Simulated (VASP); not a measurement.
These are PBE GGA, VASP's PBE PAW potentials (set 64) (plane waves; VASP) values and carry that method's errors.

VASP input:

File KPOINTS:
```
Automatic mesh
0
Gamma
13 13 13
0 0 0
```

### POSCAR
```
TiCo
1.0
  2.8784789926   0.0000000000   0.0000000000
  0.0000000000   2.8784789926   0.0000000000
  0.0000000000   0.0000000000   2.8784789926
Ti Co
1 1
direct
  0.0000000000   0.0000000000   0.0000000000
  0.5000000000   0.5000000000   0.5000000000
```

**INCAR**
```
SYSTEM = TiCo
PREC = Accurate
ENCUT = 500
EDIFF = 1E-6
NELM = 100
ALGO = Normal
LREAL = .FALSE.
LASPH = .TRUE.
ISMEAR = 1
SIGMA = 0.1
GGA = PE
LMAXMIX = 4
LWAVE = .FALSE.
LCHARG = .FALSE.
IBRION = 2
ISIF = 3
NSW = 40
EDIFFG = -0.02
PSTRESS = 200
```

POTCAR, in this order: Ti_sv Co (PBE.64 set). Program: vasp_std.

Problem. Predict the energy per atom (σ→0) and band gap (on the k-mesh).

Solution. 
| Quantity | Value |
|---|---|
| energy per atom (σ→0) | -7.752 eV/atom |
| band gap (on the k-mesh) | none (metal, semimetal or under 0.01 eV) |

File OSZICAR:
```
...
DAV:   9    -0.155292687540E+02   -0.41784E-01   -0.30057E-01  3364   0.591E+00    0.204E+00
DAV:  10    -0.155054303240E+02    0.23838E-01   -0.10767E-01  3534   0.424E+00    0.444E-01
DAV:  11    -0.155046028617E+02    0.82746E-03   -0.54477E-03  2822   0.890E-01    0.233E-01
DAV:  12    -0.155041217125E+02    0.48115E-03   -0.19197E-03  3484   0.370E-01    0.421E-02
DAV:  13    -0.155041279173E+02   -0.62048E-05   -0.44572E-05  2498   0.811E-02    0.312E-02
DAV:  14    -0.155041228695E+02    0.50478E-05   -0.30773E-05  3172   0.630E-02    0.941E-03
DAV:  15    -0.155041222639E+02    0.60562E-06   -0.27504E-06  1650   0.255E-02
   1 F= -.12526918E+02 E0= -.12527290E+02  d E =-.125269E+02
```

The compound is TiCo in the CsCl type structure. It was relaxed first under an external pressure of 20 GPa. With PSTRESS set, F and E0 in the last line of OSZICAR include the pressure–volume term, while the energy per atom in the table leaves it out. The run is not spin-polarised, so no magnetic state was tried. The electron count is odd and the run is not spin-polarised, which forces a metal.
